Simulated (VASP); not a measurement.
Method: PBE GGA, VASP's PBE PAW potentials (set 64) (plane waves; VASP).

VASP input:

File KPOINTS:
```
Automatic mesh
0
Gamma
10 10 10
0 0 0
```

### INCAR
```
! general
SYSTEM=MgO
PREC  =Accurate
ENCUT =520
LREAL =.FALSE.
LASPH =.TRUE.
NELECT=7.9

! electronic loop
EDIFF =1E-6
NELM  =100
ALGO  =Normal

! smearing
ISMEAR=0
SIGMA =0.05

! functional
GGA   =PE

! ions
ISIF  =2

! output
LWAVE =.FALSE.
LCHARG=.FALSE.
```

**POSCAR**
```
MgO
1.0
  0.0000000000   2.1471000000   2.1471000000
  2.1471000000   0.0000000000   2.1471000000
  2.1471000000   2.1471000000   0.0000000000
Mg O
1 1
Direct
  0.0000000000   0.0000000000   0.0000000000
  0.5000000000   0.5000000000   0.5000000000
```

POTCAR, in this order: Mg O (PBE.64 set). Program: vasp_std.

The cell is charged, with a uniform compensating background.

Question: Predict the energy per atom (σ→0), pressure, band gap (on the k-mesh).

Answer: 
```json
{
  "energy per atom (σ→0)": "-6.081 eV/atom",
  "band gap (on the k-mesh)": "none (metal, semimetal or under 0.01 eV)",
  "pressure": "-10.27 GPa"
}
```

OSZICAR:
```
...
DAV:   5    -0.134348985604E+02   -0.23443E-06   -0.23444E-06   984   0.102E-02    0.657E+00
DAV:   6    -0.121771679001E+02    0.12577E+01   -0.83773E+00   752   0.200E+01    0.215E+00
DAV:   7    -0.121652781719E+02    0.11890E-01   -0.38397E-02   824   0.236E+00    0.124E+00
DAV:   8    -0.121615059510E+02    0.37722E-02   -0.24256E-02   752   0.230E+00    0.146E-01
DAV:   9    -0.121614446973E+02    0.61254E-04   -0.30716E-04  1072   0.159E-01    0.706E-02
DAV:  10    -0.121615577285E+02   -0.11303E-03   -0.13267E-04   776   0.120E-01    0.488E-03
DAV:  11    -0.121615577023E+02    0.26264E-07   -0.24402E-06   976   0.120E-02
   1 F= -.12161558E+02 E0= -.12161141E+02  d E =-.833804E-03
```

The compound is MgO in the rock salt structure. The cell was not relaxed at this level. The run is one of a series of settings (NELECT = 7.9 against the base run), some of them coarse on purpose. Here 0.1 electron per cell is missing, which puts the Fermi level in the valence band: neutral MgO is an insulator. The energy and pressure of a charged periodic cell depend on the zero chosen for the average potential, so they can't be compared directly with those of the neutral crystal.
